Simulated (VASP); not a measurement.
# SiTe2 (R-3m) in VASP: a series of runs

Aim: see how the results for SiTe2 move with the level of theory and the settings. Levels: PBE+D3(BJ), r2SCAN+rVV10. Tasks: single point, relaxation of cell and atoms.

All numbers are computed with VASP 6.6.1; they aren't measurements. Logs are shortened: lines on timing, memory, paths and dates and some standing lists are left out, and cuts for length are marked.

### 1 The cell of the first run

Symmetry: R-3m, No. 166, trigonal system. Conventional cell: a = 3.725 Å, b = 3.725 Å, c = 19.764 Å, α = 90.00°, β = 90.00°, γ = 120.00°. Within 3.8 Å of Si (site symmetry -3m) lie 6 Te at 2.71 Å and 6 Si at 3.73 Å. Within 4.0 Å of Te (site symmetry 3m) lie 3 Si at 2.71 Å and 12 Te at 3.73 to 3.94 Å.

### 2 Single point, PBE+D3(BJ)

Input file INCAR:

```
SYSTEM = SiTe2
PREC = Accurate
ENCUT = 520
EDIFF = 1E-7
ISMEAR = -1
SIGMA = 0.02
LREAL = .False.
LASPH = .True.
NELM = 100
ALGO = Normal
ISIF = 2
LWAVE = .False.
LCHARG = .False.
GGA = PE
IVDW = 12
NBANDS = 15
```

Input file KPOINTS:

```
Automatic mesh
0
Gamma
  8 8 8
  0 0 0
```

Input file POSCAR:

```
SiTe2
1.0
    1.8627252892      1.0754449472      6.5880388032
   -1.8627252892      1.0754449472      6.5880388032
    0.0000000000     -2.1508898943      6.5880388032
Si Te
1 2
Direct
    0.0000000000      0.0000000000      0.0000000000
    0.2498002164      0.2498002164      0.2498002164
    0.7501997836      0.7501997836      0.7501997836
```

Potentials or basis: VASP PAW PBE potentials, release 64 (Si, Te).

Started as:

```bash
> cat potpaw_PBE.64/Si/POTCAR potpaw_PBE.64/Te/POTCAR > POTCAR
> mpirun -np 1 vasp_std > vasp.out
```

OUTCAR:

```text
SYSTEM = SiTe2
   PREC = Accurate
   ENCUT = 520
   EDIFF = 1E-7
   ISMEAR = -1
   LREAL = .False.
   LASPH = .True.
   NELM = 100
   ISIF = 2
   GGA = PE
   IVDW = 12
 IVDW          = 12

 ion  position               nearest neighbor table
   1  0.000  0.000  0.000-   3 2.71   3 2.71   2 2.71   2 2.71   3 2.71   2 2.71
   2  0.250  0.250  0.250-   1 2.71   1 2.71   1 2.71
   3  0.750  0.750  0.750-   1 2.71   1 2.71   1 2.71

  LATTYP: Found a trigonal (rhomboedric) cell.
 ALAT       =     6.9302656955
 COS(alpha) =     0.8555133083

  Lattice vectors:

 A1 = (   1.8627252892,   1.0754449472,   6.5880388032)
 A2 = (  -1.8627252892,   1.0754449472,   6.5880388032)
 A3 = (   0.0000000000,  -2.1508898943,   6.5880388032)

Analysis of symmetry for initial positions (statically):
=====================================================================
 Subroutine PRICEL returns:
 Original cell was already a primitive cell.

 Routine SETGRP: Setting up the symmetry group for a
 trigonal (rhombohedral) supercell.

 Subroutine GETGRP returns: Found 12 space group operations
 (whereof 12 operations were pure point group operations)
 out of a pool of 12 trial point group operations.

The static configuration has the point symmetry D_3d.

Analysis of symmetry for dynamics (positions and initial velocities):
=====================================================================
 Subroutine PRICEL returns:
 Original cell was already a primitive cell.

 Routine SETGRP: Setting up the symmetry group for a
 trigonal (rhombohedral) supercell.

 Subroutine GETGRP returns: Found 12 space group operations
 (whereof 12 operations were pure point group operations)
 out of a pool of 12 trial point group operations.

The dynamic configuration has the point symmetry D_3d.

 Subroutine INISYM returns: Found 12 space group operations
 (whereof 12 operations are pure point group operations),
 and found     1 'primitive' translations

----------------------------------------------------------------------------------------

                                     Primitive cell

  volume of cell :      79.1853

  direct lattice vectors                    reciprocal lattice vectors
     1.862725289  1.075444947  6.588038803     0.268423907  0.154974615  0.050596747
    -1.862725289  1.075444947  6.588038803    -0.268423907  0.154974615  0.050596747
     0.000000000 -2.150889894  6.588038803     0.000000000 -0.309949230  0.050596747

  length of vectors
     6.930265695  6.930265695  6.930265695     0.314051837  0.314051837  0.314051837

  position of ions in fractional coordinates (direct lattice)
[... 96 lines left out ...]
   ISMEAR =    -1;   SIGMA  =   0.02  broadening in eV -4-tet -1-fermi 0-gaus
   EFERMI_NEDOS =   21; number of points for ismear=-14 and -15
   IALGO  =     38    algorithm
   IMIX   =      4    mixing-type and parameters
     AMIX     =   0.40;   BMIX     =  1.00
     AMIX_MAG =   1.60;   BMIX_MAG =  1.00
  volume/ion in A,a.u.               =      26.40       178.12
  Fermi-wavevector in a.u.,A,eV,Ry     =   0.960653  1.815372 12.556202  0.922855
  Thomas-Fermi vector in A             =   2.089956
   LORBIT       =      0    0 simple, 1 ext, 2 COOP (PROOUT), +10 PAW based schemes
   GGA     = PE    functional components
   LHFCALC =     F    Hartree Fock is set to
   AEXX    =    0.0000 exact exchange contribution
   IVDW    =    12    specifies the selected vdW correction
   LEPSILON=     F    determine dielectric tensor
   LRPA    =     F    only Hartree local field effects (RPA)
 non-spin polarized calculation
  energy-cutoff  :      520.00
  volume of cell :       79.19
 maximum number of plane-waves:      2151
 NGX is ok and might be reduce to    54
   NGX = 25   NGY = 25   NGZ = 25

 number of electron      16.0000000 magnetization

 Free energy of the ion-electron system (eV)
  ---------------------------------------------------
  ext. energy  EPLUGINS =         0.00000000
  ---------------------------------------------------
  free energy    TOTEN  =       -11.49385823 eV

  energy without entropy =      -11.49223392  energy(sigma->0) =      -11.49304607

 E-fermi :   6.8227     XC(G=0):  -9.6407

 val. band max:        6.8048245704   @ k =   0.5000   0.1250   0.1250
 cond. band min:       6.8230715084   @ k =  -0.1250   0.1250   0.0000
 fundamental gap:      0.0182469380
 Fermi energy:         6.8227373532

 k-point     1 :       0.0000    0.0000    0.0000
  band No.  band energies     occupation
      1      -6.8674      2.00000
      2      -4.7930      2.00000
      3      -0.2435      2.00000
      4       6.0971      2.00000
      5       6.4512      2.00000
      6       6.4512      2.00000
      7       6.8746      0.13939
      8       6.8746      0.13939
      9       7.9865      0.00000
     10      10.1709      0.00000
     11      10.1709      0.00000
     12      10.3462      0.00000
     13      12.0468      0.00000
     14      13.3720      0.00000
[... 401 lines left out ...]
      2      -4.4100      2.00000
      3       0.3192      2.00000
      4       2.7599      2.00000
      5       4.0821      2.00000
      6       4.9460      2.00000
      7       5.3313      2.00000
      8       6.6345      1.99984
      9       7.7985      0.00000
     10      10.4142      0.00000
     11      11.1475      0.00000
     12      11.1770      0.00000
     13      12.0583      0.00000
     14      14.4309      0.00000
     15      15.2264      0.00000

 [... further k-points ...]

------------------------ aborting loop because EDIFF is reached ----------------------------------------

 Edisp (eV)   -1.30788

 E8    (eV) :    -0.5860

  FORCE on cell =-STRESS in cart. coord.  units (eV):
  Direction    XX          YY          ZZ          XY          YZ          ZX
  --------------------------------------------------------------------------------------
  -------------------------------------------------------------------------------------
  Total       0.00830     0.00830     0.06457     0.00000     0.00000     0.00000
  in kB       0.16800     0.16800     1.30638     0.00000     0.00000     0.00000
  external pressure =        0.55 kB  Pullay stress =        0.00 kB

 VOLUME and BASIS-vectors are now :
 -----------------------------------------------------------------------------
  energy-cutoff  :      520.00
  volume of cell :       79.19
      direct lattice vectors                 reciprocal lattice vectors
     1.862725289  1.075444947  6.588038803     0.268423907  0.154974615  0.050596747
    -1.862725289  1.075444947  6.588038803    -0.268423907  0.154974615  0.050596747
     0.000000000 -2.150889894  6.588038803     0.000000000 -0.309949230  0.050596747

 POSITION                                       TOTAL-FORCE (eV/Angst)
 -----------------------------------------------------------------------------------
      0.00000      0.00000      0.00000         0.000000      0.000000     -0.000000
      0.00000      0.00000      4.93708         0.000000     -0.000000     -0.024600
      0.00000      0.00000     14.82704         0.000000      0.000000      0.024600
 -----------------------------------------------------------------------------------
    total drift:                               -0.000000     -0.000000     -0.000000

  FREE ENERGIE OF THE ION-ELECTRON SYSTEM (eV)
  ---------------------------------------------------
  free  energy   TOTEN  =       -12.8017352170 eV

  energy  without entropy=      -12.8001109103  energy(sigma->0) =      -12.80092306
```

Wall time 3.7 min (1 thread of Intel Xeon Platinum 8259CL at 2.50GHz (Skylake/Cascade Lake), shared host); peak memory 0.4 GiB.

Results:

```
Free energy                : -12.8017 eV
Pressure                   : 0.1 GPa
Largest force              : 0.025 eV/Å
Band gap on the k mesh     : zero (bands 8 and 9 overlap by 0.97 eV)
Dispersion energy per atom : -0.436 eV
```

Forces on the atoms (eV/Å):
```
Si   0.000  0.000  0.000
Te   0.000  0.000 -0.025
Te   0.000  0.000  0.025
```

Stress tensor (GPa, compression positive):
```
0.02 0.00 0.00
0.00 0.02 0.00
0.00 0.00 0.13
```

Levels at points of the mesh, in eV from the Fermi level:
| k point | band 6 | band 7 | band 8 | band 9 | band 10 | band 11 |
| --- | --- | --- | --- | --- | --- | --- |
| (0.00, 0.00, 0.00) | -0.37 | 0.05 | 0.05 | 1.16 | 3.35 | 3.35 |
| (0.50, 0.00, 0.00) | -2.62 | -2.52 | -0.79 | -0.06 | 2.32 | 4.42 |
| (0.50, 0.50, 0.00) | -2.77 | -1.27 | -0.57 | -0.34 | 2.90 | 3.19 |
| (0.50, 0.50, 0.50) | -0.49 | 0.22 | 0.22 | 2.32 | 3.28 | 3.28 |

Caveat: spin-orbit coupling is left out, which moves the levels of the heavy elements.

### 3 Relaxation of cell and atoms, PBE+D3(BJ)

This run uses another cell than the first one, of 24.78 Å³/atom.

Input file INCAR:

```
SYSTEM = SiTe2
PREC     = Accurate       ! precision mode
ENCUT    = 600            ! plane-wave cutoff, eV
EDIFF    = 1E-6           ! SCF threshold, eV
ISMEAR   = -1             ! smearing method
SIGMA    = 0.02           ! smearing width, eV
LREAL    = .FALSE.        ! projectors in reciprocal space
LASPH    = .TRUE.         ! aspherical terms in the spheres
NELM     = 100            ! most SCF steps
ALGO     = Normal         ! electronic algorithm
ISIF     = 3              ! what is computed and relaxed
LWAVE    = .FALSE.        ! write WAVECAR
LCHARG   = .FALSE.        ! write CHGCAR
GGA      = PE             ! functional
IVDW     = 12             ! dispersion correction
IBRION   = 2              ! ionic algorithm
NSW      = 80             ! ionic steps
EDIFFG   = -0.005         ! ionic threshold
```

Input file KPOINTS:

```
regular mesh
0
G
  8 8 8
  0 0 0
```

Input file POSCAR:

```
SiTe2
1.0
    1.8779784000      1.0842513348      6.0853761600
   -1.8779784000      1.0842513348      6.0853761600
    0.0000000000     -2.1685026695      6.0853761600
Si Te
1 2
Direct
    0.0000000000      0.0000000000      0.0000000000
    0.2497346623      0.2497346623      0.2497346623
    0.7502653377      0.7502653377      0.7502653377
```

Potentials or basis: VASP PAW PBE potentials, release 64 (Si, Te).

Started as:

```bash
> cat potpaw_PBE.64/Si/POTCAR potpaw_PBE.64/Te/POTCAR > POTCAR
> mpirun -np 1 vasp_std > vasp.out
```

OUTCAR:

```text
SYSTEM = SiTe2
   PREC = Accurate
   ENCUT = 600
   EDIFF = 1E-6
   ISMEAR = -1
   LREAL = .FALSE.
   LASPH = .TRUE.
   NELM = 100
   ISIF = 3
   GGA = PE
   IVDW = 12
   IBRION = 2
   NSW = 80
   EDIFFG = -0.005
 IVDW          = 12

 ion  position               nearest neighbor table
   1  0.000  0.000  0.000-   3 2.65   2 2.65   3 2.65   3 2.65   2 2.65   2 2.65
   2  0.250  0.250  0.250-   1 2.65   1 2.65   1 2.65
   3  0.750  0.750  0.750-   1 2.65   1 2.65   1 2.65

  LATTYP: Found a trigonal (rhomboedric) cell.
 ALAT       =     6.4602017644
 COS(alpha) =     0.8309874255

  Lattice vectors:

 A1 = (   1.8779784000,   1.0842513348,   6.0853761600)
 A2 = (  -1.8779784000,   1.0842513348,   6.0853761600)
 A3 = (   0.0000000000,  -2.1685026695,   6.0853761600)

Analysis of symmetry for initial positions (statically):
=====================================================================
 Subroutine PRICEL returns:
 Original cell was already a primitive cell.

 Routine SETGRP: Setting up the symmetry group for a
 trigonal (rhombohedral) supercell.

 Subroutine GETGRP returns: Found 12 space group operations
 (whereof 12 operations were pure point group operations)
 out of a pool of 12 trial point group operations.

The static configuration has the point symmetry D_3d.

Analysis of symmetry for dynamics (positions and initial velocities):
[... 281 lines left out ...]
  energy  without entropy=      -12.7728545252  energy(sigma->0) =      -12.77424280

[... ionic steps 4 to 17 ...]

--------------------------------------- Ionic step       18  -------------------------------------------

 number of electron      16.0000000 magnetization

------------------------ aborting loop because EDIFF is reached ----------------------------------------
[... 77 lines left out ...]
--------------------------------------- Ionic step       20  -------------------------------------------

 number of electron      16.0000000 magnetization

 Free energy of the ion-electron system (eV)
  ---------------------------------------------------
  ext. energy  EPLUGINS =         0.00000000
  ---------------------------------------------------
  free energy    TOTEN  =       -11.49383090 eV

  energy without entropy =      -11.49226920  energy(sigma->0) =      -11.49305005

 E-fermi :   6.8210     XC(G=0):  -9.6420

 val. band max:        6.8041636348   @ k =   0.5000   0.1250   0.1250
 cond. band min:       6.8238154964   @ k =  -0.1250   0.1250   0.0000
 fundamental gap:      0.0196518616
 Fermi energy:         6.8210151747

 k-point     1 :       0.0000    0.0000    0.0000
  band No.  band energies     occupation
      1      -6.8614      2.00000
      2      -4.7928      2.00000
      3      -0.2509      2.00000
      4       6.0919      2.00000
      5       6.4598      2.00000
      6       6.4598      2.00000
      7       6.8805      0.09701
      8       6.8805      0.09701
      9       7.9839      0.00000
     10      10.1707      0.00000
     11      10.1707      0.00000
     12      10.3541      0.00000
[... 331 lines left out ...]
 k-point    24 :       0.3750    0.1250    0.1250
  band No.  band energies     occupation
      1      -6.0207      2.00000
      2      -4.4101      2.00000
      3       0.3163      2.00000
      4       2.7650      2.00000
      5       4.0842      2.00000
      6       4.9559      2.00000
      7       5.3273      2.00000
      8       6.6355      1.99981
      9       7.7972      0.00000
     10      10.4110      0.00000
     11      11.1485      0.00000
     12      11.1753      0.00000

 [... further k-points ...]

------------------------ aborting loop because EDIFF is reached ----------------------------------------

 Edisp (eV)   -1.30783

 E8    (eV) :    -0.5860
[... 26 lines left out ...]
  FREE ENERGIE OF THE ION-ELECTRON SYSTEM (eV)
  ---------------------------------------------------
  free  energy   TOTEN  =       -12.8016568597 eV

  energy  without entropy=      -12.8000951555  energy(sigma->0) =      -12.80087601

 reached required accuracy - stopping structural energy minimisation
```

OSZICAR:

```text
N       E                     dE             d eps       ncg     rms          rms(c)
DAV:   1     0.651001417577E+02    0.65100E+02   -0.65811E+03  1560   0.120E+03
DAV:   2    -0.712949479323E+01   -0.72230E+02   -0.67808E+02  2140   0.161E+02
DAV:   3    -0.113098340693E+02   -0.41803E+01   -0.40878E+01  1972   0.425E+01
DAV:   4    -0.113887737421E+02   -0.78940E-01   -0.78454E-01  1928   0.671E+00
[... 159 lines left out ...]
DAV:   1    -0.114938814136E+02   -0.13144E-02   -0.18528E-03  1692   0.238E-01    0.579E-02
DAV:   2    -0.114938461999E+02    0.35214E-04   -0.87288E-05  1892   0.668E-02    0.235E-02
DAV:   3    -0.114938362555E+02    0.99444E-05   -0.14437E-05  1804   0.225E-02    0.106E-02
DAV:   4    -0.114938312623E+02    0.49932E-05   -0.60244E-06  1772   0.139E-02    0.604E-03
DAV:   5    -0.114938309049E+02    0.35739E-06   -0.60719E-07   860   0.529E-03
  20 F= -.12801657E+02 E0= -.12800876E+02  d E =-.250747E-04
```

Wall time 29 min (1 thread of Intel Xeon Platinum 8259CL at 2.50GHz (Skylake/Cascade Lake), shared host); peak memory 0.49 GiB.

Results:

| Item | Value |
| --- | --- |
| Free energy | -12.8017 eV |
| Relaxed volume | 26.40 Å³/atom |
| Relaxed cell | a = 6.932 Å, b = 6.932 Å, c = 6.932 Å, α = 31.17°, β = 31.17°, γ = 31.17° |
| Space group after relaxing (to 0.1 Å) | R-3m (No. 166) |
| Energy gained by relaxing | 36.8 meV/atom |
| Ionic steps | 20 |
| Pressure after relaxing | 0.0 GPa |
| Largest force after relaxing | 0.005 eV/Å |
| Band gap on the k mesh | zero (bands 8 and 9 overlap by 0.98 eV) |
| Dispersion energy per atom | -0.436 eV |

Forces on the atoms (eV/Å):
```
Si   0.000  0.000  0.000
Te   0.000  0.000 -0.005
Te   0.000  0.000  0.005
```

Step by step:
```tsv
step	energy change (eV)	largest force (eV/Å)	pressure (GPa)	volume (Å³)
1	0.0000	0.8921	4.50	74.35
2	-0.0476	0.2147	-3.15	82.08
3	-0.0845	0.1756	-0.51	78.85
4	-0.0845	0.1880	-0.42	78.75
5	-0.0929	0.1113	-0.26	78.25
6	-0.1002	0.0610	0.05	77.33
7	-0.1002	0.0949	0.09	77.18
8	-0.1002	0.0829	0.07	77.23
9	-0.1019	0.0954	0.08	77.31
10	-0.1059	0.1209	0.17	77.53
11	-0.0955	0.1954	0.46	77.90
12	-0.1064	0.1276	0.22	77.60
13	-0.1078	0.1091	0.18	77.87
14	-0.1100	0.0585	-0.02	78.70
15	-0.1102	0.0449	-0.05	79.01
16	-0.1102	0.0329	-0.14	79.39
17	-0.1103	0.0364	-0.13	79.27
18	-0.1104	0.0299	0.16	79.01
19	-0.1105	0.0028	0.05	79.11
20	-0.1105	0.0048	-0.01	79.19
```

Final structure:
```xyz
3
Lattice="1.8626 1.0754 6.5895 -1.8626 1.0754 6.5895 0.0000 -2.1507 6.5895" Properties=species:S:1:pos:R:3 pbc="T T T"
Si    0.0000    0.0000    0.0000
Te    0.0000    0.0000    4.9362
Te    0.0000    0.0000   14.8322
```

Caveat: spin-orbit coupling is left out, which moves the levels of the heavy elements.

### 4 Single point, r2SCAN+rVV10

This run uses another cell than the first one, of 28.31 Å³/atom.

Input file POSCAR:

```
SiTe2
1.0
    1.8876948799      1.0898611471      6.8791916299
   -1.8876948799      1.0898611471      6.8791916299
    0.0000000000     -2.1797222941      6.8791916299
Si Te
1 2
Direct
    0.0000000000      0.0000000000      0.0000000000
    0.2551965862      0.2551965862      0.2551965862
    0.7448034138      0.7448034138      0.7448034138
```

Input file INCAR.step1:

```
  PREC = Accurate
  ENCUT = 520
  ISMEAR = -1
  SIGMA = 0.02
  LREAL = False
  LASPH = True
  NELM = 100
  NBANDS = 15
  GGA = PE
  ALGO = Normal
  EDIFF = 1E-4
  LWAVE = True
  LCHARG = False
```

Input file INCAR.step2:

```
  PREC = Accurate
  ENCUT = 520
  EDIFF = 1E-6
  ISMEAR = -1
  SIGMA = 0.02
  LREAL = False
  LASPH = True
  NELM = 100
  ALGO = Normal
  ISIF = 2
  LWAVE = False
  LCHARG = True
  METAGGA = R2SCAN
  LMIXTAU = True
  LUSE_VDW = True
  IVDW_NL = 2
  BPARAM = 11.95
  CPARAM = 0.0093
  LELF = True
  LVHAR = True
  NBANDS = 15
  ISTART = 1
```

Input file KPOINTS:

```
Automatic mesh
0
Gamma
  8 8 8
```

Started as:

```bash
> cat potpaw_PBE.64/Si/POTCAR potpaw_PBE.64/Te/POTCAR > POTCAR
> cp INCAR.step1 INCAR
> mpirun -np 1 vasp_std > vasp.out
> cp INCAR.step2 INCAR
> mpirun -np 1 vasp_std > vasp.out
```

Wall time 20 min (1 thread of Intel Xeon Platinum 8259CL at 2.50GHz (Skylake/Cascade Lake), shared host); peak memory 1 GiB.

The run converged. Its results:

```
Free energy            : -59.0592 eV
Pressure               : 0.2 GPa
Largest force          : 0.034 eV/Å
Band gap on the k mesh : zero (bands 8 and 9 overlap by 0.76 eV)
```

Forces on the atoms (eV/Å):
```
Si   0.000  0.000  0.000
Te   0.000  0.000 -0.034
Te   0.000  0.000  0.034
```

Levels at points of the mesh, in eV from the Fermi level:
| k point | band 6 | band 7 | band 8 | band 9 | band 10 | band 11 |
| --- | --- | --- | --- | --- | --- | --- |
| (0.00, 0.00, 0.00) | -0.69 | -0.12 | -0.12 | 1.34 | 3.44 | 3.44 |
| (0.50, 0.00, 0.00) | -2.99 | -2.15 | -0.76 | -0.11 | 2.71 | 4.71 |
| (0.50, 0.50, 0.00) | -3.06 | -1.04 | -0.69 | -0.52 | 3.44 | 3.51 |
| (0.50, 0.50, 0.50) | -0.75 | -0.04 | -0.04 | 2.22 | 3.40 | 3.40 |

Caveat: the PAW data sets were made with another functional, which shifts forces and pressure a little; spin-orbit coupling is left out, which moves the levels of the heavy elements.

### 5 Overview

```csv
task,level,cell,cutoff (eV),gap on the mesh (eV),pressure (GPa),largest force (eV/Å)
single point,PBE+D3(BJ),"a = 6.930 Å, angles 31.2°, 3 atoms",520,none,0.1,0.02
relaxation of cell and atoms,PBE+D3(BJ),"relaxed from a = 6.460 Å, angles 33.8°, 3 atoms",600,none,0.0,-
single point,r2SCAN+rVV10,"a = 7.216 Å, angles 30.3°, 3 atoms",520,none,0.2,0.03
```

Alike in all rows: potentials or basis VASP PAW PBE potentials, release 64 (Si, Te); no spin polarisation; k mesh 8 × 8 × 8; smearing fermi-dirac 0.02 eV.

Caveats: spin-orbit coupling is left out, which moves the levels of the heavy elements; the PAW data sets were made with another functional, which shifts forces and pressure a little (at least some runs).

Absolute energies hang on the potentials; compare differences alone.
